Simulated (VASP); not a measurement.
# MnSe2 (Fm-3m) in VASP: single point with PBEsol+U

Aim: the single point of MnSe2 with PBEsol+U.

All numbers are computed with VASP 6.6.1; they aren't measurements. Logs are shortened: lines on timing, memory, paths and dates and some standing lists are left out, and cuts for length are marked.

### Step 1. The cell of the first run

The structure is cubic, space group Fm-3m (No. 225). Conventional cell: a = 6.016 Å, b = 6.016 Å, c = 6.016 Å, α = 90.00°, β = 90.00°, γ = 90.00°. Mn (site symmetry m-3m) has 8 Se at 2.60 Å within 3.4 Å. Se (site symmetry -43m) has 4 Mn at 2.60 Å and 6 Se at 3.01 Å within 3.4 Å.

### Step 2. Single point, PBEsol+U, collinear spin, ferromagnetic start

INCAR reads:

```
SYSTEM = MnSe2
PREC = Accurate ; ENCUT = 520
EDIFF = 1E-7 ; ISMEAR = 0
SIGMA = 0.05 ; LREAL = .False.
LASPH = .True. ; NELM = 150
ALGO = Normal ; ISIF = 2
LWAVE = .False. ; LCHARG = .False.
ISPIN = 2 ; MAGMOM = 1.5 0 0
LORBIT = 11 ; NUPDOWN = 1.5
LMAXMIX = 4 ; LDAU = .True.
LDAUTYPE = 1 ; LDAUL = 2 -1
LDAUU = 5 0 ; LDAUJ = 0.7 0
LDAUPRINT = 1 ; GGA = PS
NBANDS = 24
```

KPOINTS reads:

```
Automatic mesh
0
Gamma
  6 6 6
  0 0 0
```

POSCAR reads:

```
MnSe2
1.0
    0.0000000000      3.0079352200      3.0079352200
    3.0079352200      0.0000000000      3.0079352200
    3.0079352200      3.0079352200      0.0000000000
Mn Se
1 2
Direct
    0.0000000000      0.0000000000      0.0000000000
    0.2500000000      0.2500000000      0.2500000000
    0.7500000000      0.7500000000      0.7500000000
```

Potentials or basis: VASP PAW PBE potentials, release 64 (Mn_pv, Se).

Started as:

```
cat potpaw_PBE.64/Mn_pv/POTCAR potpaw_PBE.64/Se/POTCAR > POTCAR
mpirun -np 1 vasp_std > vasp.out
```

OUTCAR:

```text
SYSTEM = MnSe2
   PREC = Accurate
   ENCUT = 520
   EDIFF = 1E-7
   ISMEAR = 0
   LREAL = .False.
   LASPH = .True.
   NELM = 150
   ISIF = 2
   ISPIN = 2
   LORBIT = 11
   NUPDOWN = 1.5
   GGA = PS

 ion  position               nearest neighbor table
   1  0.000  0.000  0.000-   3 2.60   3 2.60   3 2.60   2 2.60   3 2.60   2 2.60   2 2.60   2 2.60

   2  0.250  0.250  0.250-   1 2.60   1 2.60   1 2.60   1 2.60
   3  0.750  0.750  0.750-   1 2.60   1 2.60   1 2.60   1 2.60

  LATTYP: Found a face centered cubic cell.
 ALAT       =     6.0158704400

  Lattice vectors:

 A1 = (   0.0000000000,   3.0079352200,   3.0079352200)
 A2 = (   3.0079352200,   0.0000000000,   3.0079352200)
 A3 = (   3.0079352200,   3.0079352200,   0.0000000000)

Analysis of symmetry for initial positions (statically):
=====================================================================
 Subroutine PRICEL returns:
 Original cell was already a primitive cell.

 Routine SETGRP: Setting up the symmetry group for a
 face centered cubic supercell.

 Subroutine GETGRP returns: Found 48 space group operations
 (whereof 48 operations were pure point group operations)
 out of a pool of 48 trial point group operations.

The static configuration has the point symmetry O_h .

Analysis of symmetry for dynamics (positions and initial velocities):
=====================================================================
 Subroutine PRICEL returns:
 Original cell was already a primitive cell.

 Routine SETGRP: Setting up the symmetry group for a
 face centered cubic supercell.

 Subroutine GETGRP returns: Found 48 space group operations
 (whereof 48 operations were pure point group operations)
 out of a pool of 48 trial point group operations.

The dynamic configuration has the point symmetry O_h .

Analysis of structural, dynamic, and magnetic symmetry:
=====================================================================
 Subroutine PRICEL returns:
 Original cell was already a primitive cell.

 Routine SETGRP: Setting up the symmetry group for a
 face centered cubic supercell.

 Subroutine GETGRP returns: Found 48 space group operations
 (whereof 48 operations were pure point group operations)
 out of a pool of 48 trial point group operations.

The overall configuration has the point symmetry O_h .

 Subroutine INISYM returns: Found 48 space group operations
 (whereof 48 operations are pure point group operations),
 and found     1 'primitive' translations

----------------------------------------------------------------------------------------

                                     Primitive cell

  volume of cell :      54.4296

  direct lattice vectors                    reciprocal lattice vectors
     0.000000000  3.007935220  3.007935220    -0.166226984  0.166226984  0.166226984
     3.007935220  0.000000000  3.007935220     0.166226984 -0.166226984  0.166226984
     3.007935220  3.007935220  0.000000000     0.166226984  0.166226984 -0.166226984

  length of vectors
     4.253862783  4.253862783  4.253862783     0.287913582  0.287913582  0.287913582

  position of ions in fractional coordinates (direct lattice)
     0.000000000  0.000000000  0.000000000
     0.250000000  0.250000000  0.250000000
     0.750000000  0.750000000  0.750000000

  ion indices of the primitive-cell ions
   primitive index   ion index
                 1           1
                 2           2
                 3           3

----------------------------------------------------------------------------------------

 KPOINTS: Automatic mesh

Automatic generation of k-mesh.
[... 68 lines left out ...]
   NELECT =      25.0000    total number of electrons
   NUPDOWN=       1.5000    fix difference up-down
   EMIN   =  10.00;   EMAX   =-10.00  energy-range for DOS
   EFERMI =   0.00;   METHOD = LEGACY
   ISMEAR =     0;   SIGMA  =   0.05  broadening in eV -4-tet -1-fermi 0-gaus
   EFERMI_NEDOS =   21; number of points for ismear=-14 and -15
   IALGO  =     38    algorithm
   IMIX   =      4    mixing-type and parameters
     AMIX     =   0.40;   BMIX     =  1.00
     AMIX_MAG =   1.60;   BMIX_MAG =  1.00
  volume/ion in A,a.u.               =      18.14       122.44
  Fermi-wavevector in a.u.,A,eV,Ry     =   1.263115  2.386942 21.707557  1.595460
  Thomas-Fermi vector in A             =   2.396489
   LORBIT       =     11    0 simple, 1 ext, 2 COOP (PROOUT), +10 PAW based schemes
 LDA+U is selected, type is set to LDAUTYPE =  1
   angular momentum for each species LDAUL =     2   -1
   U (eV)           for each species LDAUU =   5.0  0.0
   J (eV)           for each species LDAUJ =   0.7  0.0
   GGA     = PS    functional components
   LHFCALC =     F    Hartree Fock is set to
   AEXX    =    0.0000 exact exchange contribution
   IVDW    =     0    specifies the selected vdW correction
   LEPSILON=     F    determine dielectric tensor
   LRPA    =     F    only Hartree local field effects (RPA)
 spin polarized calculation
 Gauss-broadening in eV      SIGMA  =   0.05
  energy-cutoff  :      520.00
  volume of cell :       54.43
 maximum number of plane-waves:      1484
   NGX = 15   NGY = 15   NGZ = 15

atom =   1  type =  1  l = 2

 onsite density matrix

spin component  1

  0.7823 -0.0000  0.0000  0.0000 -0.0000
 -0.0000  0.7823  0.0000  0.0000 -0.0000
  0.0000  0.0000  0.8975  0.0000  0.0000
  0.0000  0.0000  0.0000  0.7823 -0.0000
 -0.0000 -0.0000  0.0000 -0.0000  0.8975

spin component  2

  0.1755  0.0000 -0.0000 -0.0000 -0.0000
  0.0000  0.1755 -0.0000 -0.0000  0.0000
 -0.0000 -0.0000  0.2184  0.0000  0.0000
 -0.0000 -0.0000  0.0000  0.1755  0.0000
 -0.0000  0.0000  0.0000  0.0000  0.2184

 occupancies and eigenvectors

  o =  0.1755  v =  0.0000  0.0000  0.0000  0.0000  0.0000  1.0000  0.0000  0.0000  0.0000  0.0000      0.0000  0.0000  0.0000  0.0000  0.0000  0.0000  0.0000  0.0000  0.0000  0.0000
  o =  0.1755  v =  0.0000  0.0000  0.0000  0.0000  0.0000  0.0000  0.8970  0.0000  0.4420  0.0000      0.0000  0.0000  0.0000  0.0000  0.0000  0.0000  0.0000  0.0000  0.0000  0.0000
  o =  0.1755  v =  0.0000  0.0000  0.0000  0.0000  0.0000  0.0000 -0.4420 -0.0000  0.8970 -0.0000      0.0000  0.0000  0.0000  0.0000  0.0000  0.0000  0.0000  0.0000  0.0000  0.0000
  o =  0.2184  v =  0.0000  0.0000  0.0000  0.0000  0.0000  0.0000 -0.0000 -0.1450 -0.0000  0.9894      0.0000  0.0000  0.0000  0.0000  0.0000  0.0000  0.0000  0.0000  0.0000  0.0000
  o =  0.2184  v =  0.0000  0.0000  0.0000  0.0000  0.0000  0.0000  0.0000 -0.9894 -0.0000 -0.1450      0.0000  0.0000  0.0000  0.0000  0.0000  0.0000  0.0000  0.0000  0.0000  0.0000
  o =  0.7823  v =  1.0000  0.0000  0.0000  0.0000  0.0000  0.0000  0.0000  0.0000  0.0000  0.0000      0.0000  0.0000  0.0000  0.0000  0.0000  0.0000  0.0000  0.0000  0.0000  0.0000
  o =  0.7823  v =  0.0000  0.2146  0.0000  0.9767  0.0000  0.0000  0.0000  0.0000  0.0000  0.0000      0.0000  0.0000  0.0000  0.0000  0.0000  0.0000  0.0000  0.0000  0.0000  0.0000
  o =  0.7823  v =  0.0000 -0.9767 -0.0000  0.2146 -0.0000  0.0000  0.0000  0.0000  0.0000  0.0000      0.0000  0.0000  0.0000  0.0000  0.0000  0.0000  0.0000  0.0000  0.0000  0.0000
  o =  0.8975  v =  0.0000 -0.0000  0.9998 -0.0000 -0.0205  0.0000  0.0000  0.0000  0.0000  0.0000      0.0000  0.0000  0.0000  0.0000  0.0000  0.0000  0.0000  0.0000  0.0000  0.0000
  o =  0.8975  v =  0.0000 -0.0000  0.0205 -0.0000  0.9998  0.0000  0.0000  0.0000  0.0000  0.0000      0.0000  0.0000  0.0000  0.0000  0.0000  0.0000  0.0000  0.0000  0.0000  0.0000

 number of electron      24.9999992 magnetization       1.4999997

 Free energy of the ion-electron system (eV)
  ---------------------------------------------------
  ext. energy  EPLUGINS =         0.00000000
  ---------------------------------------------------
  free energy    TOTEN  =       -13.58621934 eV

  energy without entropy =      -13.58073845  energy(sigma->0) =      -13.58347890

 E-fermi :   7.8154     XC(G=0): -10.9792

 val. band max:        7.7895193605   @ k =  -0.3333   0.1667   0.0000
 cond. band min:       5.5137419523   @ k =  -0.1667   0.1667   0.0000
 fundamental gap:     -2.2757774081
 Fermi energy:         5.3505387933

 spin component 1

 k-point     1 :       0.0000    0.0000    0.0000
  band No.  band energies     occupation
      1     -43.1480      1.00000
      2     -43.1480      1.00000
      3     -43.1480      1.00000
      4      -9.2092      1.00000
      5      -4.2866      1.00000
      6       0.6233      1.00000
[... 421 lines left out ...]
     23      18.4391      0.00000
     24      19.3713      0.00000
 Fermi energy:         7.8153721897

 spin component 2

 k-point     1 :       0.0000    0.0000    0.0000
  band No.  band energies     occupation
      1     -39.7967      1.00000
      2     -39.7967      1.00000
      3     -39.7967      1.00000
      4      -9.8110      1.00000
      5      -5.0553      1.00000
      6       1.3577      1.00000
[... 421 lines left out ...]
     23      18.5941      0.00000
     24      19.3773      0.00000

------------------------ aborting loop because EDIFF is reached ----------------------------------------

  FORCE on cell =-STRESS in cart. coord.  units (eV):
  Direction    XX          YY          ZZ          XY          YZ          ZX
  --------------------------------------------------------------------------------------
  -------------------------------------------------------------------------------------
  Total        1.8471698      1.8471698      1.8471698      0.0000000      0.0000000     -0.0000000
  in kB       54.3728342     54.3728342     54.3728342      0.0000000      0.0000000     -0.0000000
  external PRESSURE =      54.3728342 kB  Pullay stress =       0.0000000 kB

 VOLUME and BASIS-vectors are now :
 -----------------------------------------------------------------------------
  energy-cutoff  :      520.00
  volume of cell :       54.43
      direct lattice vectors                 reciprocal lattice vectors
     0.000000000  3.007935220  3.007935220    -0.166226984  0.166226984  0.166226984
     3.007935220  0.000000000  3.007935220     0.166226984 -0.166226984  0.166226984
     3.007935220  3.007935220  0.000000000     0.166226984  0.166226984 -0.166226984

 POSITION                                       TOTAL-FORCE (eV/Angst)
 -----------------------------------------------------------------------------------
      0.00000      0.00000      0.00000         0.000000      0.000000      0.000000
      1.50397      1.50397      1.50397        -0.000000     -0.000000     -0.000000
      4.51190      4.51190      4.51190         0.000000      0.000000      0.000000
 -----------------------------------------------------------------------------------
    total drift:                                0.000000     -0.000000      0.000000

  FREE ENERGIE OF THE ION-ELECTRON SYSTEM (eV)
  ---------------------------------------------------
  free  energy   TOTEN  =       -13.5862193419 eV

  energy  without entropy=      -13.5807384486  energy(sigma->0) =      -13.58347890

 total charge

# of ion       s       p       d       tot
------------------------------------------
    1        0.272   6.240   5.079  11.591
    2        1.506   2.223   0.070   3.799
    3        1.506   2.223   0.070   3.799
--------------------------------------------------
tot          3.285  10.685   5.219  19.189

 magnetization (x)

# of ion       s       p       d       tot
------------------------------------------
    1       -0.001   0.011   3.173   3.182
    2       -0.017  -0.555  -0.017  -0.589
    3       -0.017  -0.555  -0.017  -0.589
--------------------------------------------------
tot         -0.035  -1.099   3.138   2.004
```

Run time: 59 s. Hardware: 1 thread of Intel Xeon Platinum 8259CL at 2.50GHz (Skylake/Cascade Lake), shared host; peak memory 0.21 GiB.

What came out:

```yaml
Free_energy: -13.5862 eV
Pressure: 5.4 GPa
Net_moment: 1.50 μB per cell
Site_moments: Mn +3.18; Se -0.59 μB
Valence_electrons_inside_the_program's_atomic_spheres: Mn 11.59; Se 3.80
```

Eigenvalues of the final occupation matrices:
| site | spin | trace | eigenvalues |
| --- | --- | --- | --- |
| site 1 d | 1 | 4.14 | 0.78 0.78 0.78 0.90 0.90 |
| site 1 d | 2 | 0.96 | 0.18 0.18 0.18 0.22 0.22 |

Caveat: the cell stands under pressure; the PAW data sets were made with another functional, which shifts forces and pressure a little; the total moment is fixed, so each spin has its own Fermi level; a cell with one magnetic atom can't hold antiferromagnetic order, which such compounds often take.
